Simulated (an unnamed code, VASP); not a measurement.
## Two plane-wave programs on Co4H6CO3

```
Co O C H
1.0
     4.56537    3.70458    3.17343
     4.56537   -3.70458    3.17343
     1.89550    0.00000   -3.17343
Co O C H
4 3 1 6
Cartesian
  4.9915 0.0000 3.4638
  1.2992 0.0000 -0.0746
  3.2786 1.1358 0.1054
  3.2786 -1.1358 0.1054
  6.2782 0.0000 3.5768
  6.2885 1.1173 0.3037
  6.2885 -1.1173 0.3037
  2.5843 0.0000 0.0000
  5.4880 -2.7398 3.1811
  5.4880 2.7398 3.1811
  4.2945 1.0687 -0.1018
  4.2945 -1.0687 -0.1018
  7.1632 -1.7914 3.3867
  7.1632 1.7914 3.3867
```

Alike in both runs: task single point; functional PBE; k mesh 3 × 3 × 5; occupations gaussian, width 0.0407 eV; no spin polarisation; Hubbard terms Co d U = 5.1 eV.

|  | VASP | unnamed code |
| --- | --- | --- |
| version | VASP 6.6.1 | unnamed code |
| potentials or method | VASP PAW PBE potentials, release 64 (Co, O, C, H) | PAW plane waves |
| plane-wave cutoff (eV) | 520 | 420 |
| valence electrons in the cell | 64 | 96 |

```csv
,VASP,unnamed code,unnamed code less VASP
rms of the force components (eV/Å),12.446,13.415,+0.9694
```

The programs project onto different local orbitals, so the same U acts differently. The two sets of potentials don't hold the same shells in valence. The unnamed code warned: «filled_band_counts_differ_across_k_points».

Caveats: an odd mesh through Γ misses points on the zone boundary, where band edges often lie; forces of over 1 eV/Å show positions far from the minimum, so gaps and moduli don't describe the material at rest. Spin polarisation is off, so any magnetic state and its effect on volume and gap are missing.
